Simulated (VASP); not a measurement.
Data:

```xyz
2
Lattice="0.0000 2.2751 2.2751 2.2751 0.0000 2.2751 2.2751 2.2751 0.0000" Properties=species:S:1:pos:R:3 pbc="T T T"
Ga     0.0000     0.0000     0.0000
N      1.1375     1.1375     1.2375
```

Calculation: PBE GGA, VASP's PBE PAW potentials (set 64) (plane waves; VASP). Settings: 600 eV cut-off, 10×10×10 Γ-centred mesh, Gaussian smearing of 0.050 eV, potentials Ga_d N.

Question: Give the force on each atom (eV/Å).

Answer: 
```
atom     Fx     Fy      Fz
----  -----  -----  ------
Ga1   0.000  0.000   1.112
N2    0.000  0.000  -1.112
```

Question: Give the stress tensor in GPa (positive for a compressed cell).

Answer: 
```
 1.01  -4.78   0.00
-4.78   1.01   0.00
 0.00   0.00  -0.13
```
The pressure is its mean diagonal, 0.63 GPa.

The compound is GaN in the zinc blende structure, a metastable form; wurtzite is the usual one. This cell was strained or had an atom moved on purpose.
